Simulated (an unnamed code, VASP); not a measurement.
# Ga24Si13N24O26 (amorphous SiO2 against GaN(10-10), 5.8 A): VASP beside the unnamed code, part 2 of 2

Aim: how closely do two programs agree when they are given the same cell, functional and k mesh? Of the first pair: The structure shown is the start of the unnamed-code relaxation below; VASP solves that cell, so the two are compared at the walk's first step.

VASP 6.6.1 and the unnamed code.

So far: Set-up; the unnamed code: relaxation, PBE.

## (3) VASP: single point, PBE, start cell, pair 1

Level of this step: PBE; plane waves and PAW (Ga_d, N, Si, O) (VASP).

The same cell, functional, mesh and smearing now go to VASP, with its own data sets.

Lines of VASP's logs that name or quote its potential files are left out.

INCAR

```
SYSTEM = Ga24Si13N24O26
PREC = Accurate
ENCUT = 520
EDIFF = 1E-06
NELM = 120
ISMEAR = -1
SIGMA = 0.025
LREAL = Auto
ALGO = Normal
GGA = PE
NBANDS = 384
LORBIT = 11
LWAVE = .FALSE.
LCHARG = .FALSE.
ISIF = 2
LASPH = .TRUE.
GGA_COMPAT = .FALSE.
EFERMI = MIDGAP
NCORE = 2
```

POSCAR

```
Ga24Si13N24O26
1.0
   10.4600000000      0.0000000000      0.0000000000
    0.0000000000      9.6300000000      0.0000000000
    0.0000000000      0.0000000000     10.9369200000
Ga N Si O
24 24 13 26
Direct
    0.0411759082      0.0163032191      0.3917373447
    0.2991682600      0.0016614746      0.0694071091
    0.0408891013      0.1743925234      0.1236179839
    0.2849713193      0.1809241952      0.3079477586
    0.0290535373      0.3520353063      0.3733226539
    0.2830879541      0.3405815161      0.0664995264
    0.0417208413      0.5096677051      0.1127191202
    0.2792543021      0.5070301142      0.2984935430
    0.0254015296      0.6820664590      0.3616100328
    0.2866061185      0.6789408100      0.0348178463
    0.0404397706      0.8358878505      0.1229596632
    0.2868546845      0.8396365524      0.3062470970
    0.5406883365      0.0111941848      0.3651942229
    0.7776003824      0.0022637591      0.0432480077
    0.5425525813      0.1753790239      0.1284456684
    0.7919216061      0.1806542056      0.3053327628
    0.5320554493      0.3574870197      0.3640787351
    0.7958030593      0.3439771547      0.0413644792
    0.5354110899      0.5134267913      0.1089703500
    0.7848757170      0.5224506750      0.2865523383
    0.5397036329      0.6590654206      0.3835631970
    0.7899808795      0.6793354102      0.0392523672
    0.5396845124      0.8388473520      0.1308777974
    0.7930879541      0.8493769470      0.3029554939
    0.1187954111      0.9967808930      0.0326234443
    0.3588336520      0.0083696781      0.3931088460
    0.0967590822      0.1806749740      0.2976980722
    0.3544741874      0.1728452752      0.1341876872
    0.1078298279      0.3377673936      0.0518976092
    0.3559082218      0.3470404984      0.3656696767
    0.0926768642      0.5147040498      0.2867077751
    0.3510611855      0.5130321911      0.1231516734
    0.1077915870      0.6768120457      0.0472162181
    0.3267208413      0.6695638629      0.4052420608
    0.1019502868      0.8511526480      0.2983381062
    0.3543021033      0.8344859813      0.1420509613
    0.5989101338      0.0068120457      0.0680356078
    0.8600860421      0.0174350987      0.3739626878
    0.6039866157      0.1846728972      0.3016388526
    0.8513097514      0.1759190031      0.1193388998
    0.6045219885      0.3408930426      0.0295055646
    0.8368642447      0.3660643821      0.3977902371
    0.5972944551      0.5150363448      0.2698474525
    0.8514531549      0.5090550363      0.1193754732
    0.6002581262      0.6811526480      0.0303010354
    0.8489196941      0.6794392523      0.3686686928
    0.5982217973      0.8345275182      0.3101513040
    0.8522657744      0.8405815161      0.1254283656
    0.9688240918      0.2630218069      0.7831638158
    0.2512619503      0.6952544133      0.5497891545
    0.7243499044      0.1722949117      0.6806943820
    0.3441682600      0.1780166147      0.7483825428
    0.3031357553      0.9949532710      0.5450163300
    0.5617782027      0.3402596054      0.8762156073
    0.8700286807      0.5326479751      0.7812620006
    0.7379254302      0.8757113188      0.7594825600
    0.7415105163      0.4103634476      0.5291526316
    0.0076290631      0.7712876428      0.6921327028
    0.1889770554      0.4083904465      0.6364131767
    0.5376673040      0.6721079958      0.8769836480
    0.1067495220      0.0132191070      0.8748075327
    0.0912428298      0.3521287643      0.7428416775
    0.1160611855      0.3963551402      0.5102899171
    0.7989005736      0.9268951194      0.8869590342
    0.6099235182      0.7756074766      0.7769554866
    0.8583365201      0.8182242991      0.6703806922
    0.6712141491      0.2577985462      0.5627909869
    0.6705831740      0.2493561786      0.8041569290
    0.9944837476      0.1312045691      0.8691203739
    0.1543690249      0.0440186916      0.5330659820
    0.6859177820      0.0104361371      0.6786279867
    0.6119598470      0.4997507788      0.4938776182
    0.3104493308      0.3100830737      0.6637974859
    0.3880114723      0.7133333333      0.8973458707
    0.4328107075      0.2427518172      0.8588798309
    0.0904110899      0.7465524403      0.5592525135
    0.8799043977      0.2017549325      0.6730871214
    0.0804971319      0.8794911734      0.7855868014
    0.7915869981      0.6240498442      0.8750178295
    0.3232982792      0.8346417445      0.5950486974
    0.8895028681      0.3832294912      0.8628571847
    0.3995219885      0.0728037383      0.6443861709
    0.2548565966      0.5644548287      0.6437004202
    0.2377629063      0.0910591900      0.8271432908
    0.8077629063      0.4848286604      0.6492870022
    0.5431644359      0.5022949117      0.8347505513
    0.0038623327      0.6143717549      0.7507598117
```

KPOINTS

```
Automatic mesh
0
Gamma
1 1 1
0 0 0
```

PAW data sets: Ga_d, N, Si and O (PBE family, release 64).

Run with:

```sh
> mpirun -np 8 vasp_gam
```

Numbers of over 12 decimals in the logs are rounded to 6 here.

The program printed:

```text
[banner, memory and clock lines left out]
running    8 mpi-ranks, on    1 nodes
[...]
LDA part: xc-table for (Slater+PW92), standard interpolation
 POSCAR, INCAR and KPOINTS ok, starting setup
[...]
entering main loop
       N       E                     dE             d eps       ncg     rms          rms(c)
DAV:   1     0.164467074053E+05    0.16447E+05   -0.23806E+05   784   0.298E+03
DAV:   2     0.396537440598E+04   -0.12481E+05   -0.11812E+05   768   0.906E+02
DAV:   3    -0.720008329006E+02   -0.40374E+04   -0.37672E+04  1032   0.356E+02
DAV:   4    -0.636458329161E+03   -0.56446E+03   -0.55541E+03  1008   0.141E+02
[...]
DAV:  20    -0.579422226222E+03   -0.28822E-05   -0.36374E-05   856   0.243E-02    0.453E-03
DAV:  21    -0.579422227325E+03   -0.11027E-05   -0.12639E-05   728   0.124E-02    0.244E-03
DAV:  22    -0.579422227578E+03   -0.25331E-06   -0.22069E-06   552   0.779E-03
   1 F= -.57942223E+03 E0= -.57942223E+03  d E =-.324448E-07
```

Hardware: 8 MPI ranks of AMD EPYC 7R43 (Zen 3), shared host.

From OUTCAR (step 3):

```text
  FREE ENERGIE OF THE ION-ELECTRON SYSTEM (eV)
  ---------------------------------------------------
  free  energy   TOTEN  =      -579.4222275779 eV

  energy  without entropy=     -579.4222275454  energy(sigma->0) =     -579.42222756

[... 1 further part left out ...]
```

The run ends at a pressure of 0.51 GPa, with forces up to 0.98 eV/Å.

## (4) Side by side

Known differences besides the potentials themselves: the cutoff is 420 eV in the unnamed code and 520 eV in VASP (PREC = Accurate, projectors in real space). Total energies have different zeros and are not compared.

Forces on 9 of the 87 atoms, those with the largest forces and the largest differences (eV/Å; atoms numbered as in POSCAR):

```tsv
atom	unnamed code x, y, z	VASP x, y, z
Ga4	-0.174, 0.596, 0.521	-0.173, 0.635, 0.532
Ga6	-0.872, 0.158, 0.345	-0.904, 0.164, 0.347
Ga10	-0.479, -0.294, 0.241	-0.527, -0.296, 0.248
N32	0.269, -0.043, -0.548	0.286, -0.048, -0.565
N47	0.065, -0.108, 0.596	0.057, -0.096, 0.604
Si53	-0.591, 0.145, 0.039	-0.497, 0.138, 0.008
Si56	0.311, 0.084, 0.475	0.275, 0.052, 0.400
Si61	-0.419, 0.152, -0.201	-0.404, 0.116, -0.147
O63	0.071, 0.026, 0.728	0.031, 0.015, 0.681
```

The forces differ by 21 meV/Å r.m.s., which is 9.3 % of the r.m.s. force of 0.222 eV/Å (both taken over all components).

## (5) the unnamed code: relaxation, PBE

This run makes the geometry at which the two programs are then compared. The cell compared in this pair holds 1090.36 Å³, against 1101.67 Å³ for the pair before.

The structure compared here is the end of the unnamed-code relaxation.

This is the run of step 2 again, met here at its other cell.

## (6) VASP: single point, PBE, cell relaxed in part, pair 2

The same cell, functional, mesh and smearing now go to VASP, with its own data sets.

Changes to INCAR since step 3:

```diff
@@ -2,3 +2,3 @@
 PREC = Accurate
-ENCUT = 520
+ENCUT = 600
 EDIFF = 1E-06
```

POSCAR

```
Ga24Si13N24O26
1.0
   10.4600000000      0.0000000000      0.0000000000
    0.0000000000      9.6300000000      0.0000000000
    0.0000000000      0.0000000000     10.8245780000
Ga N Si O
24 24 13 26
Direct
    0.0379200000      0.0167400000      0.3933000000
    0.2934000000      0.0058300000      0.0746000000
    0.0369300000      0.1759700000      0.1237200000
    0.2823500000      0.1853000000      0.3169300000
    0.0271700000      0.3552200000      0.3744500000
    0.2747000000      0.3402100000      0.0699700000
    0.0431000000      0.5139100000      0.1098000000
    0.2796500000      0.5076200000      0.2983400000
    0.0222800000      0.6827900000      0.3656500000
    0.2841400000      0.6779500000      0.0283700000
    0.0383500000      0.8337400000      0.1221600000
    0.2849900000      0.8369400000      0.3043800000
    0.5376800000      0.0116900000      0.3593000000
    0.7767400000      0.0012200000      0.0448300000
    0.5419200000      0.1766400000      0.1254100000
    0.7903500000      0.1791900000      0.3097800000
    0.5289400000      0.3595400000      0.3667900000
    0.7950000000      0.3438400000      0.0429000000
    0.5339200000      0.5135800000      0.1070800000
    0.7863400000      0.5258100000      0.2842600000
    0.5402900000      0.6565800000      0.3850400000
    0.7897800000      0.6798400000      0.0373100000
    0.5399200000      0.8388500000      0.1276800000
    0.7939200000      0.8496600000      0.3103600000
    0.1145800000      0.9984700000      0.0364300000
    0.3572800000      0.0081000000      0.3936900000
    0.0955700000      0.1815600000      0.3010600000
    0.3543100000      0.1755100000      0.1354300000
    0.1021200000      0.3386300000      0.0495800000
    0.3523400000      0.3506400000      0.3744300000
    0.0946100000      0.5179700000      0.2909300000
    0.3499600000      0.5121700000      0.1163700000
    0.1050900000      0.6790800000      0.0383900000
    0.3356200000      0.6694800000      0.4024200000
    0.1013400000      0.8511100000      0.3006100000
    0.3539900000      0.8351200000      0.1370000000
    0.5980000000      0.0074000000      0.0665200000
    0.8560100000      0.0175400000      0.3828200000
    0.6021300000      0.1860300000      0.3038100000
    0.8497100000      0.1754800000      0.1196900000
    0.6045700000      0.3414700000      0.0280300000
    0.8348700000      0.3651800000      0.3921500000
    0.5974200000      0.5157100000      0.2689500000
    0.8528300000      0.5105700000      0.1160400000
    0.6001700000      0.6816500000      0.0272800000
    0.8462800000      0.6780000000      0.3771200000
    0.5994800000      0.8332900000      0.3156100000
    0.8512100000      0.8403900000      0.1278200000
    0.9727000000      0.2679500000      0.7857800000
    0.2569100000      0.6899500000      0.5491200000
    0.7304600000      0.1718000000      0.6788500000
    0.3430700000      0.1751900000      0.7481700000
    0.3016900000      0.9889300000      0.5477500000
    0.5639900000      0.3418200000      0.8716400000
    0.8724300000      0.5367300000      0.7791500000
    0.7418000000      0.8775100000      0.7574800000
    0.7432800000      0.4130400000      0.5269900000
    0.0116200000      0.7688600000      0.6914100000
    0.1859300000      0.4038600000      0.6379200000
    0.5391800000      0.6733100000      0.8729900000
    0.1060800000      0.0132600000      0.8755000000
    0.1005600000      0.3547300000      0.7585900000
    0.0893700000      0.3900100000      0.5272200000
    0.8022400000      0.9394000000      0.8818600000
    0.6113300000      0.7794800000      0.7737700000
    0.8628400000      0.8153800000      0.6696900000
    0.6752000000      0.2608200000      0.5627500000
    0.6711700000      0.2461100000      0.8028400000
    0.9964100000      0.1316900000      0.8672700000
    0.1519500000      0.0317500000      0.5390200000
    0.6916600000      0.0100000000      0.6700800000
    0.6082600000      0.4996500000      0.4993000000
    0.3030800000      0.2962600000      0.6533100000
    0.3875000000      0.7074200000      0.8870900000
    0.4304300000      0.2529700000      0.8538700000
    0.0961100000      0.7373800000      0.5568000000
    0.8849400000      0.2057800000      0.6738100000
    0.0838900000      0.8789600000      0.7849400000
    0.7955300000      0.6368600000      0.8684700000
    0.3265400000      0.8288800000      0.5987200000
    0.8861800000      0.3865700000      0.8622400000
    0.3999400000      0.0656300000      0.6473500000
    0.2612300000      0.5550000000      0.6379700000
    0.2437100000      0.0863000000      0.8365000000
    0.8127300000      0.4874300000      0.6457400000
    0.5527700000      0.5042600000      0.8282500000
    0.0095500000      0.6122200000      0.7499100000
```

KPOINTS is that of step 3.

Run with:

```sh
> mpirun -np 8 vasp_gam
```

The program printed:

```text
[... set-up lines as in an earlier step ...]
 entering main loop
       N       E                     dE             d eps       ncg     rms          rms(c)
DAV:   1     0.178576963834E+05    0.17858E+05   -0.25474E+05   776   0.325E+03
DAV:   2     0.435213094322E+04   -0.13506E+05   -0.12774E+05   768   0.101E+03
DAV:   3     0.433972574427E+01   -0.43478E+04   -0.40683E+04  1024   0.384E+02
DAV:   4    -0.627482575619E+03   -0.63182E+03   -0.62051E+03   992   0.152E+02
[...]
DAV:  18    -0.580072316831E+03   -0.10723E-04   -0.14767E-04   968   0.475E-02    0.898E-03
DAV:  19    -0.580072317020E+03   -0.18952E-06   -0.23669E-05  1176   0.311E-02    0.559E-03
DAV:  20    -0.580072316829E+03    0.19094E-06   -0.71949E-06   776   0.124E-02
   1 F= -.58007232E+03 E0= -.58007232E+03  d E =-.837365E-11
```

Parts of OUTCAR (step 6):

```text
  FREE ENERGIE OF THE ION-ELECTRON SYSTEM (eV)
  ---------------------------------------------------
  free  energy   TOTEN  =      -580.0723168294 eV

  energy  without entropy=     -580.0723168294  energy(sigma->0) =     -580.07231683

[... 1 part as in an earlier step ...]
```

The run ends at a pressure of 0.52 GPa, with forces up to 0.094 eV/Å.

## (7) Differences

What differs besides the data sets and the points named for the pairs above, as far as they apply: the cutoff is 420 eV in the unnamed code and 600 eV in VASP (PREC = Accurate, projectors in real space). Total energies have different zeros and are not compared.

Compared:

```tsv
quantity	unnamed code	VASP	difference
pressure (GPa)	0.60	0.52	+0.09
gap on the k mesh (eV)	1.342	1.326	+0.016
```

Forces on 7 of the 87 atoms, those with the largest forces and the largest differences (eV/Å; atoms numbered as in POSCAR):

```tsv
atom	unnamed code x, y, z	VASP x, y, z
Si53	-0.005, 0.004, 0.000	0.091, -0.008, -0.024
Si55	0.001, -0.003, -0.004	0.017, -0.046, -0.045
Si56	0.004, 0.007, -0.002	-0.025, -0.032, -0.084
Si57	-0.004, 0.002, -0.009	0.046, 0.005, -0.044
Si59	-0.001, -0.002, 0.002	0.038, 0.035, 0.029
Si61	0.001, -0.004, 0.001	0.011, -0.040, 0.046
O79	0.000, 0.002, 0.001	-0.038, 0.041, 0.032
```

The forces differ by 20 meV/Å r.m.s., where the r.m.s. force is 0.003 eV/Å in the unnamed code and 0.020 eV/Å in VASP: the atoms lie near their places of rest in the unnamed code, so a percentage would say little (all taken over all components). A gap on the mesh is an upper bound, since the band edges may lie between its points.

## (8) Summary of results

| Item | Value |
| --- | --- |
| r.m.s. force difference (single point, PBE, start cell, pair 1) | 9.3 % of the r.m.s. force |
| r.m.s. force difference (single point, PBE, cell relaxed in part, pair 2) | 20 meV/Å |

What this shows: The r.m.s. force difference is 9.3 % of the r.m.s. force (single point, PBE, start cell, pair 1), beyond the 3 % picked in this series as the mark of a large difference. What causes the difference of the single point, PBE, start cell, pair 1 pair stays open here. What causes the difference of the single point, PBE, cell relaxed in part, pair 2 pair stays open here. Such differences can come from data sets, numerical settings and the points named under the comparisons, not from the functional's error against experiment.

[Lines on the potential files, build, host, timing and source positions are cut from VASP's logs without a mark.]

[Logs are printed without paths, hosts, clocks, repeated set-up lines and the standing remarks that a program may print on its own settings, such as how far it seeks lower states.]

[Hosts, paths, dates, database ids (printed as entryN), source tags and the programs' standing remarks are cut or masked in the printed files.]

[VASP runs that did not converge can be left out without a line of their own.]
